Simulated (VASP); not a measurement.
# YSi2Ni2 with r2SCAN: from relaxation to properties

What structure does YSi2Ni2 take at this level, and what are its properties? The steps: magnetic order: ferromagnetic, magnetic order: antiferromagnetic within the cell, magnetic order: antiferromagnetic, q = (0, 0, 1/2), magnetic order: antiferromagnetic, q = (1/2, 1/2, 1/2), magnetic order: antiferromagnetic, q = (1/2, 0, 0), the orders side by side, full relaxation (r2SCAN), second relaxation, density, ELF and potential (r2SCAN), bands along the symmetry lines (r2SCAN), density of states (r2SCAN), zone-centre phonons (r2SCAN), volume scan with r2SCAN and fit for r2SCAN. The start is a cell from a database of measured crystal structures.

Main program and level: VASP 6.6.1; r2SCAN, spin-polarised from a ferromagnetic start; plane waves and PAW (Y_sv, Si, Ni), in the first sound run; inputs show where later runs differ.

### 1. Starting point

The structure is tetragonal, space group I4/mmm (No. 139). Conventional cell: a = 3.959 Å, b = 3.959 Å, c = 9.550 Å, α = 90.00°, β = 90.00°, γ = 90.00°. Y has 10 Si at 3.06 to 3.53 Å and 8 Ni at 3.10 Å nearest. Si has 4 Ni at 2.29 Å and 1 Si at 2.48 Å and 5 Y at 3.06 to 3.53 Å nearest. Ni has 4 Si at 2.29 Å and 4 Ni at 2.80 Å and 4 Y at 3.10 Å nearest. Farther neighbours are not listed.

Structure file:

```xyz
5
Lattice="-3.9590 0.0000 0.0000 0.0000 3.9590 0.0000 1.9795 -1.9795 -4.7750" Properties=species:S:1:pos:R:3 pbc="T T T"
Y     0.0000    0.0000    0.0000
Si   -1.9795    1.9795   -1.2415
Si    0.0000    0.0000   -3.5335
Ni   -1.9795    0.0000   -2.3875
Ni    0.0000    1.9795   -2.3875
```

### 2. Magnetic order: ferromagnetic

The properties of a magnet depend on its order, so a few collinear patterns are compared first on the cell as listed, beginning with all moments parallel. r2SCAN adds the kinetic-energy density, costs more than a GGA and is run with LASPH.

The input, INCAR:

```
SYSTEM = YSi2Ni2
PREC = Accurate
ENCUT = 400
EDIFF = 1E-06
NELM = 100
ISMEAR = 1
SIGMA = 0.2
LREAL = .FALSE.
ALGO = Normal
METAGGA = R2SCAN
LASPH = .TRUE.
NBANDS = 30
ISPIN = 2
MAGMOM = 0 0 0 1 1
LMAXMIX = 4
LORBIT = 11
LWAVE = .FALSE.
LCHARG = .FALSE.
KPAR = 8
ISIF = 2
```

The input, POSCAR:

```
YSi2Ni2
1.0
   -3.9590000000      0.0000000000      0.0000000000
    0.0000000000      3.9590000000      0.0000000000
    1.9795000000     -1.9795000000     -4.7750000000
Y Si Ni
1 2 2
Direct
    0.0000000000      0.0000000000      0.0000000000
    0.6300000000      0.6300000000      0.2600000000
    0.3700000000      0.3700000000      0.7400000000
    0.7500000000      0.2500000000      0.5000000000
    0.2500000000      0.7500000000      0.5000000000
```

The input, KPOINTS:

```
Automatic mesh
0
Gamma
6 6 6
0 0 0
```

The projector-augmented-wave data sets are Y_sv, Si and Ni (PBE family, release 64).

Launch:

```
$ mpirun -np 8 vasp_std
```

The program printed:

```text
[banner, memory and clock lines left out]
running    8 mpi-ranks, on    1 nodes
 distrk:  each k-point on    1 cores,    8 groups
 distr:  one band on    1 cores,    1 groups

 POSCAR found type information on POSCAR Y SiNi
 POSCAR found :  3 types and       5 ions
|                                                                             |
|           W    W    AA    RRRRR   N    N  II  N    N   GGGG   !!!           |
|           W    W   A  A   R    R  NN   N  II  NN   N  G    G  !!!           |
|           W    W  A    A  R    R  N N  N  II  N N  N  G       !!!           |
|           W WW W  AAAAAA  RRRRR   N  N N  II  N  N N  G  GGG   !            |
|           WW  WW  A    A  R   R   N   NN  II  N   NN  G    G                |
|           W    W  A    A  R    R  N    N  II  N    N   GGGG   !!!           |
|                                                                             |
|     For optimal performance we recommend to set                             |
|       NCORE = 2 up to number-of-cores-per-socket                            |
|     NCORE specifies how many cores store one orbital (NPAR=cpu/NCORE).      |
|     This setting can greatly improve the performance of VASP for DFT.       |
|     The default, NCORE=1 might be grossly inefficient on modern             |
|     multi-core architectures or massively parallel machines. Do your        |
|     Unfortunately you need to use the default for GW and RPA                |
|     calculations (for HF NCORE is supported but not extensively tested      |
|     yet).                                                                   |
|                                                                             |

|                                                                             |
|               ----> ADVICE to this user running VASP <----                  |
|                                                                             |
|     You enforced a specific xc type in the INCAR file but a different       |
|     [... a line on the potential file left out ...]
|     I HOPE YOU KNOW WHAT YOU ARE DOING!                                     |
|                                                                             |

 LDA part: xc-table for (None), standard interpolation
 POSCAR, INCAR and KPOINTS ok, starting setup
 FFT: planning ... GRIDC
 FFT: planning ... GRID_SOFT
 FFT: planning ... GRID
 WAVECAR not read
 entering main loop
       N       E                     dE             d eps       ncg     rms          rms(c)
DAV:   1     0.176285375595E+03    0.17629E+03   -0.15087E+04  3600   0.120E+03
DAV:   2    -0.614394095983E+02   -0.23772E+03   -0.22713E+03  3738   0.301E+02
DAV:   3    -0.760700605529E+02   -0.14631E+02   -0.14201E+02  4408   0.806E+01
DAV:   4    -0.766976444050E+02   -0.62758E+00   -0.62213E+00  5534   0.141E+01
DAV:   5    -0.767065695081E+02   -0.89251E-02   -0.89215E-02  4438   0.155E+00    0.403E+01
DAV:   6    -0.787909569690E+02   -0.20844E+01   -0.82885E+01  4308   0.143E+02    0.365E+01
DAV:   7    -0.659054061761E+02    0.12886E+02   -0.30252E+01  4618   0.888E+01    0.158E+01
DAV:   8    -0.669065056366E+02   -0.10011E+01   -0.76986E+00  5580   0.318E+01    0.149E+01
DAV:   9    -0.660410929814E+02    0.86541E+00   -0.29669E+00  4776   0.242E+01    0.507E+00
DAV:  10    -0.661395171142E+02   -0.98424E-01   -0.23703E-01  5126   0.425E+00    0.341E+00
DAV:  11    -0.661356098940E+02    0.39072E-02   -0.51008E-02  5000   0.295E+00    0.183E+00
DAV:  12    -0.661321813895E+02    0.34285E-02   -0.24371E-02  5270   0.152E+00    0.681E-01
DAV:  13    -0.661322339056E+02   -0.52516E-04   -0.28051E-03  4478   0.341E-01    0.503E-01
DAV:  14    -0.661312649806E+02    0.96892E-03   -0.11038E-03  5544   0.418E-01    0.270E-01
DAV:  15    -0.661309981669E+02    0.26681E-03   -0.12591E-03  5480   0.461E-01    0.600E-02
DAV:  16    -0.661310349231E+02   -0.36756E-04   -0.22880E-04  4460   0.108E-01    0.329E-02
DAV:  17    -0.661310394037E+02   -0.44806E-05   -0.11178E-05  5016   0.327E-02    0.239E-02
DAV:  18    -0.661310439638E+02   -0.45601E-05   -0.10938E-05  4638   0.404E-02    0.100E-02
DAV:  19    -0.661310446369E+02   -0.67312E-06   -0.14917E-06  3228   0.914E-03
   1 F= -.66131045E+02 E0= -.66132158E+02  d E =0.334046E-02  mag=    -0.0000
```

Wall time 47 s (8 MPI ranks of Intel Xeon 6975P-C (Granite Rapids), shared host); peak memory 2.1 GiB.

The logs omit lines about the potential files and the build; timing stands in the text.

Parts of OUTCAR (step 2):

```text
ion  position               nearest neighbor table
   1  0.000  0.000  0.000-   2 3.06   3 3.06   2 3.06   2 3.06   3 3.06   3 3.06   2 3.06   3 3.06
                             5 3.10   4 3.10   5 3.10   4 3.10   4 3.10   5 3.10   5 3.10   4 3.10
   2  0.630  0.630  0.260-   5 2.29   4 2.29   4 2.29   5 2.29   3 2.48   1 3.06   1 3.06   1 3.06
                             1 3.06   1 3.53
   3  0.370  0.370  0.740-   5 2.29   4 2.29   4 2.29   5 2.29   2 2.48   1 3.06   1 3.06   1 3.06
                             1 3.06   1 3.53
   4  0.750  0.250  0.500-   3 2.29   2 2.29   3 2.29   2 2.29   5 2.80   5 2.80   5 2.80   5 2.80
                             1 3.10   1 3.10   1 3.10   1 3.10
   5  0.250  0.750  0.500-   3 2.29   2 2.29   3 2.29   2 2.29   4 2.80   4 2.80   4 2.80   4 2.80
                             1 3.10   1 3.10   1 3.10   1 3.10

  LATTYP: Found a body centered tetragonal cell.
 ALAT       =     3.9590000000
 C/A-ratio  =     2.4122253094

 Subroutine GETGRP returns: Found 16 space group operations
 (whereof 16 operations were pure point group operations)

The static configuration has the point symmetry D_4h.

 Found     30 irreducible k-points:

   k-points           NKPTS =     30   k-points in BZ     NKDIM =     30   number of bands    NBANDS=     30

   dimension x,y,z NGX =    28 NGY =   28 NGZ =   36
   dimension x,y,z NGXF=    56 NGYF=   56 NGZF=   72

   ENCUT  =  400.0 eV  29.40 Ry    5.42 a.u.   6.46  6.46  9.03*2*pi/ulx,y,z

   NELECT =      39.0000    total number of electrons

 k-points in reciprocal lattice and weights: Automatic mesh
   0.00000000  0.00000000  0.00000000       0.005
   0.16666667  0.00000000  0.00000000       0.037
   0.33333333  0.00000000  0.00000000       0.037
   0.50000000  0.00000000 -0.00000000       0.019
   0.16666667  0.16666667  0.00000000       0.037
   0.33333333  0.16666667 -0.00000000       0.074
   0.50000000  0.16666667 -0.00000000       0.074
  -0.33333333  0.16666667  0.00000000       0.074
  -0.16666667  0.16666667  0.00000000       0.019
[...]
0.16666667  0.16666667  0.33333333       0.019
   0.00000000  0.00000000  0.50000000       0.005

 average (electrostatic) potential at core
       1 -36.6281       2 -84.0699       3 -84.0699       4 -88.8363       5 -88.8363

 E-fermi :   7.8132

 spin component 1
 k-point     1 :       0.0000    0.0000    0.0000
  band No.  band energies     occupation
    ...
     16       6.2764      1.00000
     17       6.4745      1.00000
     18       6.4746      1.00000
     19       6.9232      1.00000
     20       7.4385      1.01177
     21       9.7583     -0.00000
     22       9.7583     -0.00000
     23      11.1278     -0.00000
     24      11.4928     -0.00000
     25      12.6421      0.00000
    ...

 k-point     2 :       0.1667    0.0000    0.0000
  band No.  band energies     occupation
    ...
     16       6.1864      1.00000
     17       6.1888      1.00000
     18       6.3970      1.00000
     19       7.3213      1.00139
     20       7.4179      1.00863
     21       8.9952     -0.00000
     22       9.8289     -0.00000
     23      11.7050     -0.00000
     24      12.3524      0.00000
     25      12.6814      0.00000
    ...

 k-point     3 :       0.3333    0.0000    0.0000
  band No.  band energies     occupation
    ...
     15       5.8276      1.00000
     16       5.8581      1.00000
     17       6.0199      1.00000
     18       6.4659      1.00000
     19       7.7763      0.65319
     20       7.8352      0.40729
     21       9.0129     -0.00000
     22      10.6110     -0.00000
     23      10.8388     -0.00000
     24      12.1259      0.00000
    ...

 k-point     4 :       0.5000    0.0000   -0.0000
  band No.  band energies     occupation
    ...
     15       5.5766      1.00000
     16       5.6046      1.00000
     17       5.9791      1.00000
     18       6.3898      1.00000
     19       7.6472      0.99728
     20       9.2708     -0.00000
     21       9.3659     -0.00000
     22      10.2939     -0.00000
     23      10.5412     -0.00000
     24      11.8548      0.00000
    ...

 k-point     5 :       0.1667    0.1667    0.0000
  band No.  band energies     occupation
    ...
     16       6.0800      1.00000
     17       6.0920      1.00000
     18       6.7622      1.00000
     19       7.2008      1.00007
     20       7.5668      1.03545
     21       8.5296     -0.00000
     22      10.8447     -0.00000
     23      11.6144     -0.00000
     24      11.9967      0.00000
     25      12.5072      0.00000
    ...

 k-point     6 :       0.3333    0.1667   -0.0000
  band No.  band energies     occupation
    ...
     15       5.7611      1.00000
     16       5.8654      1.00000
     17       6.0146      1.00000
     18       6.6900      1.00000
     19       7.3489      1.00248
     20       8.0497     -0.03517
     21       8.6435     -0.00000
     22      10.6134     -0.00000
     23      11.4642     -0.00000
     24      11.5986     -0.00000
    ...

  Total       -0.4556537     -0.4556537     -1.3556064      0.0000000      0.0000000      0.0000000
  in kB       -9.7544117     -9.7544117    -29.0201598      0.0000000      0.0000000      0.0000000
  external PRESSURE =     -16.1763277 kB  Pullay stress =       0.0000000 kB

  energy-cutoff  :      400.00
  volume of cell :       74.84
      direct lattice vectors                 reciprocal lattice vectors
    -3.959000000  0.000000000  0.000000000    -0.252589038  0.000000000 -0.104712042
     0.000000000  3.959000000  0.000000000     0.000000000  0.252589038 -0.104712042
     1.979500000 -1.979500000 -4.775000000     0.000000000  0.000000000 -0.209424084

 POSITION                                       TOTAL-FORCE (eV/Angst)
 -----------------------------------------------------------------------------------
      0.00000      0.00000      0.00000         0.000000     -0.000000      0.000000
     -1.97950      1.97950     -1.24150         0.000000     -0.000000      0.206236
      0.00000     -0.00000     -3.53350        -0.000000      0.000000     -0.206236
     -1.97950      0.00000     -2.38750         0.000000      0.000000      0.000000
      0.00000      1.97950     -2.38750        -0.000000      0.000000      0.000000
 -----------------------------------------------------------------------------------
    total drift:                               -0.000000      0.000000     -0.000000

  FREE ENERGIE OF THE ION-ELECTRON SYSTEM (eV)
  ---------------------------------------------------
  free  energy   TOTEN  =       -66.1310446369 eV

  energy  without entropy=      -66.1343851013  energy(sigma->0) =      -66.13215813

 total charge
# of ion       s       p       d       f       tot
--------------------------------------------------
    1        2.157   6.386   0.971   0.041   9.556
    2        0.745   0.943   0.000   0.000   1.688
    3        0.745   0.943   0.000   0.000   1.688
    4        0.512   0.603   8.445   0.000   9.560
    5        0.512   0.603   8.445   0.000   9.560
--------------------------------------------------
tot          4.673   9.477  17.862   0.041  32.052

 magnetization (x)
# of ion       s       p       d       f       tot
--------------------------------------------------
    1        0.000  -0.000  -0.000  -0.000  -0.000
    2        0.000   0.000   0.000   0.000   0.000
    3        0.000   0.000   0.000   0.000   0.000
    4       -0.000  -0.000  -0.000   0.000  -0.000
    5       -0.000  -0.000  -0.000   0.000  -0.000
--------------------------------------------------
tot          0.000  -0.000  -0.000  -0.000  -0.000

[... 6 further parts left out ...]
```

The k-mesh is coarse for a metal. The PAW data sets were made with PBE, which is usual practice but a small mismatch for other functionals.

Numbers from this step:

```
SCF cycles              : 19
electrons               : 39
bands                   : 30
irreducible k-points    : 30
symmetry operations     : 16
free energy (TOTEN)     : -66.1310 eV
energy at zero smearing : -66.1322 eV
Fermi energy            : 7.813 eV
pressure                : -1.618 GPa
metallic                : yes
```

The spin moment in the PAW sphere vanishes on all atoms.

Force by atom:

```csv
atom,x (eV/Å),y (eV/Å),z (eV/Å),size
Y1,0.000,0.000,0.000,0.000
Si2,0.000,0.000,0.206,0.206
Si3,0.000,0.000,-0.206,0.206
Ni4,0.000,0.000,0.000,0.000
Ni5,0.000,0.000,0.000,0.000
```

The moments fall under 0.1 μB, and the mesh shows no gap.

[end of part 1 of 9]

[Lines on the potential files, build, host, timing and source positions are cut from VASP's logs without a mark.]

[Logs are printed without paths, hosts, clocks, repeated set-up lines and the standing remarks that a program may print on its own settings, such as how far it seeks lower states.]

[Hosts, paths, dates, database ids (printed as entryN), source tags and the programs' standing remarks are cut or masked in the printed files.]

[A measured line is paired with the nearest computed mode of its activity, which favours agreement.]

[In band tables of VASP the shares of atoms and orbitals are scaled to a sum of 1 inside the atoms' spheres.]
